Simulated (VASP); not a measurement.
# RhN (F-43m) in VASP: notebook

Runs on RhN. Level: r2SCAN. Tasks: single point.

Everything below comes from runs of VASP 6.6.1. Logs are shortened: lines on timing, memory, paths and dates and some standing lists are left out, and cuts for length are marked.

### 1 The structure

Symmetry: F-43m, No. 216, cubic system. Conventional cell: a = 4.862 Å, b = 4.862 Å, c = 4.862 Å, α = 90.00°, β = 90.00°, γ = 90.00°. Rh (site symmetry -43m) has 4 N at 2.11 Å as nearest neighbours. N (site symmetry -43m) has 4 Rh at 2.11 Å as nearest neighbours.

The cell comes from a database or a generator and needn't be the stable form of this composition.

### 2 Single point, r2SCAN, collinear spin, ferromagnetic start

Input file INCAR:

```
PREC = Accurate ; ENCUT = 520
EDIFF = 1E-6 ; ISMEAR = 0
SIGMA = 0.05 ; LREAL = False
LASPH = True ; NELM = 80
ALGO = Normal ; ISIF = 2
LWAVE = False ; LCHARG = True
ISPIN = 2 ; MAGMOM = 0.6 0
LORBIT = 11 ; LMAXMIX = 4
METAGGA = R2SCAN ; LMIXTAU = True
LELF = True ; LVHAR = True
NBANDS = 21
```

Input file KPOINTS:

```
regular mesh
0
Gamma
  7 7 7
```

Input file POSCAR:

```
RhN
1.0
    0.0000000000      2.4310503900      2.4310503900
    2.4310503900      0.0000000000      2.4310503900
    2.4310503900      2.4310503900      0.0000000000
Rh N
1 1
Direct
    0.0000000000      0.0000000000      0.0000000000
    0.2500000000      0.2500000000      0.2500000000
```

Potentials or basis: VASP PAW PBE potentials, release 64 (Rh_pv, N).

On the command line:

```console
$ cat potpaw_PBE.64/Rh_pv/POTCAR potpaw_PBE.64/N/POTCAR > POTCAR
$ mpirun -np 1 vasp_std > vasp.out
```

OUTCAR:

```text
PREC = Accurate
   ENCUT = 520
   EDIFF = 1E-6
   ISMEAR = 0
   LREAL = False
   LASPH = True
   NELM = 80
   ISIF = 2
   ISPIN = 2
   LORBIT = 11
   METAGGA = R2SCAN

 ion  position               nearest neighbor table
   1  0.000  0.000  0.000-   2 2.11   2 2.11   2 2.11   2 2.11
   2  0.250  0.250  0.250-   1 2.11   1 2.11   1 2.11   1 2.11

  LATTYP: Found a face centered cubic cell.
 ALAT       =     4.8621007800

  Lattice vectors:

 A1 = (   0.0000000000,   2.4310503900,   2.4310503900)
 A2 = (   2.4310503900,   0.0000000000,   2.4310503900)
 A3 = (   2.4310503900,   2.4310503900,   0.0000000000)

Analysis of symmetry for initial positions (statically):
=====================================================================
 Subroutine PRICEL returns:
 Original cell was already a primitive cell.

 Routine SETGRP: Setting up the symmetry group for a
 face centered cubic supercell.

 Subroutine GETGRP returns: Found 24 space group operations
 (whereof 24 operations were pure point group operations)
 out of a pool of 48 trial point group operations.

The static configuration has the point symmetry T_d .

Analysis of symmetry for dynamics (positions and initial velocities):
=====================================================================
 Subroutine PRICEL returns:
 Original cell was already a primitive cell.

 Routine SETGRP: Setting up the symmetry group for a
 face centered cubic supercell.

 Subroutine GETGRP returns: Found 24 space group operations
 (whereof 24 operations were pure point group operations)
 out of a pool of 48 trial point group operations.

The dynamic configuration has the point symmetry T_d .

Analysis of structural, dynamic, and magnetic symmetry:
=====================================================================
 Subroutine PRICEL returns:
 Original cell was already a primitive cell.

 Routine SETGRP: Setting up the symmetry group for a
 face centered cubic supercell.

 Subroutine GETGRP returns: Found 24 space group operations
 (whereof 24 operations were pure point group operations)
 out of a pool of 48 trial point group operations.

The overall configuration has the point symmetry T_d .

 Subroutine INISYM returns: Found 24 space group operations
 (whereof 24 operations are pure point group operations),
 and found     1 'primitive' translations

[... 110 lines left out ...]
  volume/ion in A,a.u.               =      14.37        96.96
  Fermi-wavevector in a.u.,A,eV,Ry     =   1.450822  2.741656 28.638701  2.104885
  Thomas-Fermi vector in A             =   2.568390
   LORBIT       =     11    0 simple, 1 ext, 2 COOP (PROOUT), +10 PAW based schemes
   METAGGA = R2SCAN    functional components
   LHFCALC =     F    Hartree Fock is set to
   AEXX    =    0.0000 exact exchange contribution
   IVDW    =     0    specifies the selected vdW correction
   LEPSILON=     F    determine dielectric tensor
   LRPA    =     F    only Hartree local field effects (RPA)
 spin polarized calculation
 Gauss-broadening in eV      SIGMA  =   0.05
  energy-cutoff  :      520.00
  volume of cell :       28.74
 maximum number of plane-waves:       785
 NGX is ok and might be reduce to    28
   NGX = 13   NGY = 13   NGZ = 13

 number of electron      20.0000004 magnetization       0.1075441

 Free energy of the ion-electron system (eV)
  ---------------------------------------------------
  ext. energy  EPLUGINS =         0.00000000
  ---------------------------------------------------
  free energy    TOTEN  =       -31.95155682 eV

  energy without entropy =      -31.94902369  energy(sigma->0) =      -31.95029026

 E-fermi :   6.2181     XC(G=0): -12.0557

 val. band max:        6.2073326643   @ k =  -0.4286   0.4286   0.0000
 cond. band min:       6.2676657609   @ k =   0.4286   0.2857   0.1429
 fundamental gap:      0.0603330966
 Fermi energy:         6.2180918591

 spin component 1

 k-point     1 :       0.0000    0.0000    0.0000
  band No.  band energies     occupation
      1     -42.2618      1.00000
      2     -42.2618      1.00000
      3     -42.2618      1.00000
      4     -10.2046      1.00000
      5       0.1543      1.00000
      6       0.1543      1.00000
[... 469 lines left out ...]
     20      28.2956      0.00000
     21      28.5770      0.00000
 Fermi energy:         6.2180918591

 spin component 2

 k-point     1 :       0.0000    0.0000    0.0000
  band No.  band energies     occupation
      1     -42.1833      1.00000
      2     -42.1833      1.00000
      3     -42.1833      1.00000
      4     -10.1524      1.00000
      5       0.2215      1.00000
      6       0.2215      1.00000
[... 469 lines left out ...]
     20      28.3300      0.00000
     21      28.6074      0.00000

------------------------ aborting loop because EDIFF is reached ----------------------------------------

  FORCE on cell =-STRESS in cart. coord.  units (eV):
  Direction    XX          YY          ZZ          XY          YZ          ZX
  --------------------------------------------------------------------------------------
  -------------------------------------------------------------------------------------
  Total       -5.1266028     -5.1266028     -5.1266028      0.0000000     -0.0000000      0.0000000
  in kB     -285.8435380   -285.8435380   -285.8435380      0.0000000     -0.0000000      0.0000000
  external PRESSURE =    -285.8435380 kB  Pullay stress =       0.0000000 kB

 VOLUME and BASIS-vectors are now :
 -----------------------------------------------------------------------------
  energy-cutoff  :      520.00
  volume of cell :       28.74
      direct lattice vectors                 reciprocal lattice vectors
     0.000000000  2.431050390  2.431050390    -0.205672413  0.205672413  0.205672413
     2.431050390  0.000000000  2.431050390     0.205672413 -0.205672413  0.205672413
     2.431050390  2.431050390  0.000000000     0.205672413  0.205672413 -0.205672413

 POSITION                                       TOTAL-FORCE (eV/Angst)
 -----------------------------------------------------------------------------------
      0.00000      0.00000      0.00000         0.000000      0.000000      0.000000
      1.21553      1.21553      1.21553        -0.000000     -0.000000     -0.000000
 -----------------------------------------------------------------------------------
    total drift:                                0.000001      0.000001      0.000001

  FREE ENERGIE OF THE ION-ELECTRON SYSTEM (eV)
  ---------------------------------------------------
  free  energy   TOTEN  =       -31.9515568213 eV

  energy  without entropy=      -31.9490236932  energy(sigma->0) =      -31.95029026

 total charge

# of ion       s       p       d       tot
------------------------------------------
    1        0.325   6.215   7.039  13.579
    2        1.286   2.243   0.000   3.529
--------------------------------------------------
tot          1.611   8.458   7.039  17.108

 magnetization (x)

# of ion       s       p       d       tot
------------------------------------------
    1        0.001   0.003   0.066   0.071
    2        0.002   0.022   0.000   0.024
--------------------------------------------------
tot          0.003   0.025   0.066   0.094
```

It took 2.4 min on 1 thread of Intel Xeon Platinum 8259CL at 2.50GHz (Skylake/Cascade Lake), shared host; peak memory 0.19 GiB.

What came out:

* Free energy: -31.9516 eV
* Pressure: -28.6 GPa
* Band gap on the k mesh: none (metal or under the smearing width)
* Net moment: 0.11 μB per cell
* Site moments: Rh +0.07; N +0.02 μB
* Valence electrons inside the program's atomic spheres: Rh 13.58; N 3.53

Caveat: the pressure on the cell as given is tens of GPa; the PAW data sets were made with another functional, which shifts forces and pressure a little.

### 3 Single point, r2SCAN, collinear spin, antiferromagnetic start

Input file INCAR:

```
PREC = Accurate
ENCUT = 520
EDIFF = 1E-6
ISMEAR = 0
SIGMA = 0.05
LREAL = F
LASPH = T
NELM = 60
ALGO = Normal
ISIF = 2
LWAVE = F
LCHARG = T
ISPIN = 2
MAGMOM = 0.6 -0.6 0 0
LORBIT = 11
LMAXMIX = 4
METAGGA = R2SCAN
LMIXTAU = T
LELF = T
LVHAR = T
```

KPOINTS is that of step 2.

Input file POSCAR:

```
RhN
1.0
    0.0000000000      2.4310503900      2.4310503900
    2.4310503900      0.0000000000      2.4310503900
    4.8621007800      4.8621007800      0.0000000000
Rh N
2 2
Direct
    0.0000000000      0.0000000000      0.0000000000
    0.0000000000      0.0000000000      0.5000000000
    0.2500000000      0.2500000000      0.1250000000
    0.2500000000      0.2500000000      0.6250000000
```

Potentials or basis: VASP PAW PBE potentials, release 64 (Rh_pv, N).

On the command line:

```console
$ cat potpaw_PBE.64/Rh_pv/POTCAR potpaw_PBE.64/N/POTCAR > POTCAR
$ mpirun -np 1 vasp_std > vasp.out
```

OUTCAR:

```text
PREC = Accurate
   ENCUT = 520
   EDIFF = 1E-6
   ISMEAR = 0
   LREAL = F
   LASPH = T
   NELM = 60
   ISIF = 2
   ISPIN = 2
   LORBIT = 11
   METAGGA = R2SCAN

 ion  position               nearest neighbor table
   1  0.000  0.000  0.000-   3 2.11   4 2.11   3 2.11   3 2.11
   2  0.000  0.000  0.500-   4 2.11   3 2.11   4 2.11   4 2.11
   3  0.250  0.250  0.125-   1 2.11   1 2.11   1 2.11   2 2.11
   4  0.250  0.250  0.625-   2 2.11   2 2.11   1 2.11   2 2.11

  LATTYP: Found a trigonal (rhomboedric) cell.
 ALAT       =     5.9548329945
 COS(alpha) =     0.8333333333

  Lattice vectors:

 A1 = (   4.8621007800,   2.4310503900,  -2.4310503900)
 A2 = (   2.4310503900,   2.4310503900,  -4.8621007800)
 A3 = (   2.4310503900,   4.8621007800,  -2.4310503900)

Analysis of symmetry for initial positions (statically):
=====================================================================
 Subroutine PRICEL returns following result:

  LATTYP: Found a face centered cubic cell.
 ALAT       =     4.8621007800
[... 12 lines left out ...]
 Subroutine GETGRP returns: Found  6 space group operations
 (whereof  6 operations were pure point group operations)
 out of a pool of 12 trial point group operations.

The static configuration has the point symmetry C_3v.

Analysis of symmetry for dynamics (positions and initial velocities):
=====================================================================
 Subroutine PRICEL returns following result:

  LATTYP: Found a face centered cubic cell.
 ALAT       =     4.8621007800
[... 12 lines left out ...]
 Subroutine GETGRP returns: Found  6 space group operations
 (whereof  6 operations were pure point group operations)
 out of a pool of 12 trial point group operations.

The dynamic configuration has the point symmetry C_3v.

Analysis of structural, dynamic, and magnetic symmetry:
=====================================================================
[... 171 lines left out ...]

 E-fermi :   6.2028     XC(G=0): -12.0556

 val. band max:        6.1892327779   @ k =  -0.1429   0.0000   0.2857
 cond. band min:       6.2178262362   @ k =  -0.2857   0.2857   0.1429
 fundamental gap:      0.0285934583
 Fermi energy:         6.2028136528

 spin component 1

 k-point     1 :       0.0000    0.0000    0.0000
  band No.  band energies     occupation
      1     -42.2842      1.00000
      2     -42.2267      1.00000
      3     -42.2267      1.00000
      4     -42.2237      1.00000
      5     -42.2173      1.00000
      6     -42.2173      1.00000
[... 637 lines left out ...]
     23       7.4686      0.00000
     24       8.0544      0.00000

 [... further k-points ...]

 spin component 2

 k-point     1 :       0.0000    0.0000    0.0000
  band No.  band energies     occupation
      1     -42.2842      1.00000
      2     -42.2267      1.00000
      3     -42.2267      1.00000
      4     -42.2237      1.00000
      5     -42.2173      1.00000
      6     -42.2173      1.00000
[... 637 lines left out ...]
     23       7.4686      0.00000
     24       8.0544      0.00000

 [... further k-points ...]

------------------------ aborting loop because EDIFF is reached ----------------------------------------

  FORCE on cell =-STRESS in cart. coord.  units (eV):
  Direction    XX          YY          ZZ          XY          YZ          ZX
  --------------------------------------------------------------------------------------
  -------------------------------------------------------------------------------------
  Total      -10.2456141    -10.2456141    -10.2456141     -0.0472693      0.0472693      0.0472693
  in kB     -285.6318947   -285.6318947   -285.6318947     -1.3177940      1.3177940      1.3177940
  external PRESSURE =    -285.6318947 kB  Pullay stress =       0.0000000 kB

 VOLUME and BASIS-vectors are now :
 -----------------------------------------------------------------------------
  energy-cutoff  :      520.00
  volume of cell :       57.47
      direct lattice vectors                 reciprocal lattice vectors
     0.000000000  2.431050390  2.431050390    -0.205672413  0.205672413  0.205672413
     2.431050390  0.000000000  2.431050390     0.205672413 -0.205672413  0.205672413
     4.862100780  4.862100780  0.000000000     0.102836207  0.102836207 -0.102836207

 POSITION                                       TOTAL-FORCE (eV/Angst)
 -----------------------------------------------------------------------------------
      0.00000      0.00000      0.00000         0.029338      0.029338     -0.029338
      2.43105      2.43105      0.00000         0.029338      0.029338     -0.029338
      1.21553      1.21553      1.21553        -0.029338     -0.029338      0.029338
      3.64658      3.64658      1.21553        -0.029338     -0.029338      0.029338
 -----------------------------------------------------------------------------------
    total drift:                                0.002851      0.002851     -0.002751

  FREE ENERGIE OF THE ION-ELECTRON SYSTEM (eV)
  ---------------------------------------------------
  free  energy   TOTEN  =       -63.9051469942 eV

  energy  without entropy=      -63.8997186979  energy(sigma->0) =      -63.90243285

 total charge

# of ion       s       p       d       tot
------------------------------------------
    1        0.325   6.215   7.040  13.580
    2        0.325   6.215   7.040  13.580
    3        1.286   2.242   0.000   3.529
    4        1.286   2.242   0.000   3.529
--------------------------------------------------
tot          3.223  16.914  14.080  34.217

 magnetization (x)

# of ion       s       p       d       tot
------------------------------------------
    1       -0.000  -0.000  -0.000  -0.000
    2        0.000   0.000   0.000   0.000
    3       -0.000   0.000   0.000   0.000
    4        0.000  -0.000   0.000  -0.000
--------------------------------------------------
tot          0.000   0.000   0.000   0.000
```

stdout:

```text
POSCAR found type information on POSCAR RhN
 POSCAR found :  2 types and       4 ions
 scaLAPACK will be used
 -----------------------------------------------------------------------------
|                                                                             |
|                                                                             |
|     You enforced a specific xc type in the INCAR file but a different       |
|     I HOPE YOU KNOW WHAT YOU ARE DOING!                                     |
|                                                                             |
 -----------------------------------------------------------------------------

 LDA part: xc-table for (None), standard interpolation
 POSCAR, INCAR and KPOINTS ok, starting setup
 FFT: planning ... GRIDC
 FFT: planning ... GRID_SOFT
 FFT: planning ... GRID
 WAVECAR not read
 entering main loop
```

It took 9.4 min on 1 thread of Intel Xeon Platinum 8259CL at 2.50GHz (Skylake/Cascade Lake), shared host; peak memory 0.3 GiB.

What came out:

| Item | Value |
| --- | --- |
| Free energy | -63.9051 eV |
| Pressure | -28.6 GPa |
| Band gap on the k mesh | none (metal or under the smearing width) |
| Net moment | 0.00 μB per cell |
| Valence electrons inside the program's atomic spheres | Rh 13.58; N 3.53 |

Caveat: the pressure on the cell as given is tens of GPa; the PAW data sets were made with another functional, which shifts forces and pressure a little.
